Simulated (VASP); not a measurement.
Calculation: PBE GGA with D3 dispersion (Becke-Johnson damping), VASP's PBE PAW potentials (set 64) (plane waves; VASP).

VASP ran on this input.

KPOINTS:
```
Automatic mesh
0
Gamma
4 4 1
0 0 0
```

POSCAR:
```
MoTe2 slab of MoTe2/Cu
1
    7.0400000000     0.0000000000     0.0000000000
   -3.5200000000     6.0968190000     0.0000000000
    0.0000000000     0.0000000000    18.6016800000
Te Mo
8 4
Direct
  0.1666670000   0.3333330000   0.5971152206
  0.1666670000   0.3333330000   0.4028847794
  0.1666670000   0.8333330000   0.5971152206
  0.1666670000   0.8333330000   0.4028847794
  0.6666670000   0.3333330000   0.5971152206
  0.6666670000   0.3333330000   0.4028847794
  0.6666670000   0.8333330000   0.5971152206
  0.6666670000   0.8333330000   0.4028847794
  0.3333330000   0.1666670000   0.5000000000
  0.3333330000   0.6666670000   0.5000000000
  0.8333330000   0.1666670000   0.5000000000
  0.8333330000   0.6666670000   0.5000000000
```

**INCAR**
```
LCHARG = .False.
SYSTEM = MoTe2 slab of MoTe2/Cu
LMAXMIX = 4
PREC = Normal
ALGO = Normal   # blocked Davidson
LVHAR = .True.
SYMPREC = 1E-4
IVDW = 12
LDIPOL = .True.
NELM = 100   # most electronic steps
LORBIT = 11   # lm-projected
LREAL = Auto
GGA = PE   # PBE
NELMIN = 4
DIPOL = 0.5 0.5 0.5
ENCUT = 350   # plane-wave cut-off (eV)
ISMEAR = 0
LASPH = .True.   # aspherical one-centre terms
EDIFF = 1E-6   # SCF stop (eV)
SIGMA = 0.05   # width (eV)
IDIPOL = 3
LWAVE = .False.
```

POTCAR, in this order: Te Mo (PBE.64 set). Program: vasp_std. Read from the step before: WAVECAR.

Output

File OSZICAR:
```
       N       E                     dE             d eps       ncg     rms          rms(c)
DAV:   1    -0.721134678552E+02   -0.72113E+02   -0.99204E-05   408   0.277E-02    0.293E-02
DAV:   2    -0.721134628316E+02    0.50236E-05   -0.20973E-04   469   0.425E-02    0.271E-02
DAV:   3    -0.721134569129E+02    0.59186E-05   -0.37096E-05   424   0.184E-02    0.481E-03
DAV:   4    -0.721134569922E+02   -0.79307E-07   -0.16169E-06   247   0.491E-03
   1 F= -.76899937E+02 E0= -.76899937E+02  d E =-.180204E-11
```

OUTCAR:
```
------------------------ aborting loop because EDIFF is reached ----------------------------------------
 Edisp (eV)   -4.78648
  FORCE on cell =-STRESS in cart. coord.  units (eV):
  Direction    XX          YY          ZZ          XY          YZ          ZX
  --------------------------------------------------------------------------------------
  Total      -2.07994    -2.07994    -0.28890     0.00000    -0.00000     0.00000
  in kB      -4.17382    -4.17382    -0.57974     0.00000    -0.00000     0.00000
  external pressure =       -2.98 kB  Pullay stress =        0.00 kB
  volume of cell :      798.41
      direct lattice vectors                 reciprocal lattice vectors
     7.040000000  0.000000000  0.000000000     0.142045455  0.082009979  0.000000000
    -3.520000000  6.096819000  0.000000000     0.000000000  0.164019959  0.000000000
     0.000000000  0.000000000 18.601680000     0.000000000  0.000000000  0.053758585
 POSITION                                       TOTAL-FORCE (eV/Angst)
 -----------------------------------------------------------------------------------
      0.00000      2.03227     11.10735        -0.000000      0.000000      0.000134
      0.00000      2.03227      7.49433         0.000000      0.000000     -0.000134
     -1.76000      5.08068     11.10735         0.000000     -0.000000      0.000134
     -1.76000      5.08068      7.49433         0.000000     -0.000000     -0.000134
      3.52000      2.03227     11.10735         0.000000      0.000000      0.000134
      3.52000      2.03227      7.49433        -0.000000      0.000000     -0.000134
      1.76000      5.08068     11.10735        -0.000000     -0.000000      0.000134
      1.76000      5.08068      7.49433        -0.000000     -0.000000     -0.000134
      1.76000      1.01614      9.30084         0.000000      0.000000      0.000000
     -0.00000      4.06455      9.30084         0.000000      0.000000      0.000000
      5.28000      1.01614      9.30084         0.000000      0.000000      0.000000
      3.52000      4.06455      9.30084         0.000000      0.000000      0.000000
 -----------------------------------------------------------------------------------
    total drift:                               -0.007537      0.004350      0.000000
  FREE ENERGIE OF THE ION-ELECTRON SYSTEM (eV)
  ---------------------------------------------------
  free  energy   TOTEN  =       -76.8999372759 eV

  energy  without entropy=      -76.8999372759  energy(sigma->0) =      -76.89993728

 total charge

# of ion       s       p       d       tot
------------------------------------------
    1        1.384   1.980   0.061   3.425
    2        1.384   1.980   0.061   3.425
    3        1.384   1.980   0.061   3.425
    4        1.384   1.980   0.061   3.425
    5        1.384   1.980   0.061   3.425
    6        1.384   1.980   0.061   3.425
    7        1.384   1.980   0.061   3.425
    8        1.384   1.980   0.061   3.425
    9        0.359   0.440   4.381   5.180
   10        0.359   0.440   4.381   5.180
   11        0.359   0.440   4.381   5.180
   12        0.359   0.440   4.381   5.180
--------------------------------------------------
tot         12.509  17.601  18.007  48.118
```
(Selected blocks of OUTCAR.)

File OUTCAR:
```
 val. band max:       -0.5764221732   @ k =   0.2500   0.2500   0.0000

 cond. band min:       0.7554777244   @ k =   0.2500   0.2500   0.0000


 Fermi energy:        -0.3392873156

 k-point     1 :       0.0000    0.0000    0.0000
  band No.  band energies     occupation
      1     -13.1482      2.00000
      2     -12.2430      2.00000
      3     -11.1424      2.00000
      4     -11.1424      2.00000
      5     -11.1424      2.00000
      6     -10.8312      2.00000
      7     -10.8312      2.00000
      8     -10.8312      2.00000
      9      -5.9500      2.00000
     10      -5.9500      2.00000
     11      -5.9500      2.00000
     12      -5.4894      2.00000
     13      -5.1113      2.00000
     14      -5.1113      2.00000
     15      -5.1113      2.00000
     16      -3.8301      2.00000
     17      -3.8301      2.00000
     18      -3.8301      2.00000
     19      -2.7819      2.00000
     20      -2.7819      2.00000
     21      -2.7819      2.00000
     22      -2.2719      2.00000
     23      -2.1528      2.00000
     24      -2.1528      2.00000
     25      -2.1528      2.00000
     26      -2.1309      2.00000
     27      -2.1309      2.00000
     28      -1.3510      2.00000
     29      -1.3509      2.00000
     30      -1.2552      2.00000
     31      -1.2552      2.00000
     32      -1.2552      2.00000
     33      -1.0190      2.00000
     34      -0.7338      2.00000
     35      -0.7338      2.00000
     36      -0.7338      2.00000
     37       0.9526      0.00000
     38       0.9526      0.00000
     39       0.9526      0.00000
     40       1.2723      0.00000
     41       1.2723      0.00000
     42       1.2723      0.00000
     43       2.6999      0.00000

 k-point     2 :       0.2500    0.0000    0.0000
  band No.  band energies     occupation
      1     -12.9351      2.00000
      2     -12.0870      2.00000
      3     -11.5676      2.00000
      4     -11.1749      2.00000
      5     -11.1749      2.00000
...
```

Unless said otherwise, spin-orbit coupling is left out, though it shifts the bands of the heavy elements here.

The cell is a 2×2 single layer of 2H-MoTe2 with vacuum. The 4×4 mesh misses the K point, where the layer's band edges lie, so the band maximum and minimum printed above are only those of the mesh, and the gap between them is too wide for this level.
